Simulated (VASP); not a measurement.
All values below come from PBE GGA, VASP's PBE PAW potentials (set 64) (plane waves; VASP).

VASP ran on this input.

INCAR:
```
ALGO  =  Normal
EDIFF  =  1E-5
EDIFFG  =  -0.03
ENCUT  =  400
GGA  =  PE
IBRION  =  2
ISIF  =  2
ISMEAR  =  1
LASPH  =  .TRUE.
LCHARG  =  .FALSE.
LREAL  =  Auto
LWAVE  =  .TRUE.
NELM  =  100
NELMIN  =  4
NSW  =  0
PREC  =  Normal
SIGMA  =  0.1
SYMPREC  =  1E-4
SYSTEM  =  Al, (111) planes slid
```

### KPOINTS
```
Automatic mesh
0
Gamma
  14 14 2
0 0 0
```

File POSCAR:
```
Al, (111) planes slid
42.0888340
  0.0680413717   0.0000000000   0.0000000000
 -0.0340206859   0.0589255573   0.0000000000
 -0.0042525768  -0.0024552355   0.5000000000
Al
9
Cartesian
 -0.0000000170  -0.0000000098   0.0000500000
  0.0340206741   0.0196418446   0.0556055000
 -0.0000000065   0.0392836991   0.1111610000
  0.0340206846   0.0589255535   0.1667165000
  0.0340206898   0.0196418507   0.2222720000
  0.0000000050   0.0392837027   0.2778280000
  0.0340206961   0.0589255571   0.3333835000
  0.0340207013   0.0196418543   0.3889390000
  0.0000000207   0.0392837087   0.4444945000
```

POTCAR, in this order: Al (PBE.64 set). Program: vasp_std.

What VASP printed:

File OSZICAR:
```
       N       E                     dE             d eps       ncg     rms          rms(c)
DAV:   1     0.268237196560E+02    0.26824E+02   -0.79164E+03  4104   0.927E+02
DAV:   2    -0.311672993445E+02   -0.57991E+02   -0.56144E+02  5346   0.125E+02
DAV:   3    -0.337702222778E+02   -0.26029E+01   -0.24608E+01  5498   0.224E+01
DAV:   4    -0.338576769941E+02   -0.87455E-01   -0.81235E-01  5142   0.313E+00
DAV:   5    -0.338632007164E+02   -0.55237E-02   -0.47982E-02  5298   0.449E-01    0.388E+00
DAV:   6    -0.337474445230E+02    0.11576E+00   -0.26313E-02  5212   0.825E-01    0.228E+00
DAV:   7    -0.337029902965E+02    0.44454E-01   -0.35306E-01  5366   0.258E+00    0.539E-01
DAV:   8    -0.336619644315E+02    0.41026E-01   -0.30857E-01  4972   0.232E+00    0.247E-01
DAV:   9    -0.336619780835E+02   -0.13652E-04   -0.11863E-02  4926   0.605E-01    0.192E-01
DAV:  10    -0.336619402374E+02    0.37846E-04   -0.12451E-03  5094   0.157E-01    0.440E-02
DAV:  11    -0.336619236199E+02    0.16618E-04   -0.27991E-04  4986   0.825E-02    0.123E-02
DAV:  12    -0.336619198450E+02    0.37749E-05   -0.53504E-05  4438   0.374E-02
   1 F= -.33661920E+02 E0= -.33661667E+02  d E =-.758658E-03
```

File OUTCAR:
```
------------------------ aborting loop because EDIFF is reached ----------------------------------------
  FORCE on cell =-STRESS in cart. coord.  units (eV):
  Direction    XX          YY          ZZ          XY          YZ          ZX
  --------------------------------------------------------------------------------------
  Total       -0.1979304     -0.3656182     -1.2195061      0.1452219      0.1697690      0.2940485
  in kB       -2.1216594     -3.9191413    -13.0721527      1.5566648      1.8197913      3.1519702
  external PRESSURE =      -6.3709845 kB  Pullay stress =       0.0000000 kB
  volume of cell :      149.47
      direct lattice vectors                 reciprocal lattice vectors
     2.863782000  0.000000000  0.000000000     0.349188590  0.201604124  0.003959874
    -1.431891000  2.480108000  0.000000000     0.000000000  0.403208247  0.001979942
    -0.178986000 -0.103338000 21.044417000     0.000000000  0.000000000  0.047518541
 POSITION                                       TOTAL-FORCE (eV/Angst)
 -----------------------------------------------------------------------------------
     -0.00000     -0.00000      0.00210         0.112664      0.065047      0.053190
      1.43189      0.82670      2.34037         0.002809      0.001622     -0.003103
     -0.00000      1.65341      4.67864        -0.004558     -0.002632      0.003268
     -0.00000     -0.00000      7.01690         0.003956      0.002284     -0.001114
      1.43189      0.82670      9.35517         0.000000      0.000000     -0.000000
      0.00000      1.65341     11.69346        -0.003956     -0.002284      0.001114
      0.00000     -0.00000     14.03172         0.004558      0.002632     -0.003268
      1.43189      0.82670     16.36999        -0.002809     -0.001622      0.003103
      0.00000      1.65341     18.70826        -0.112664     -0.065047     -0.053190
 -----------------------------------------------------------------------------------
    total drift:                                0.000223      0.000132     -0.000098
  FREE ENERGIE OF THE ION-ELECTRON SYSTEM (eV)
  ---------------------------------------------------
  free  energy   TOTEN  =       -33.6619198450 eV

  energy  without entropy=      -33.6611611866  energy(sigma->0) =      -33.66166696
```
(Selected blocks of OUTCAR.)

The cell is a supercell, built from Al (fcc). VASP warned that the highest band is occupied, so more bands are needed.
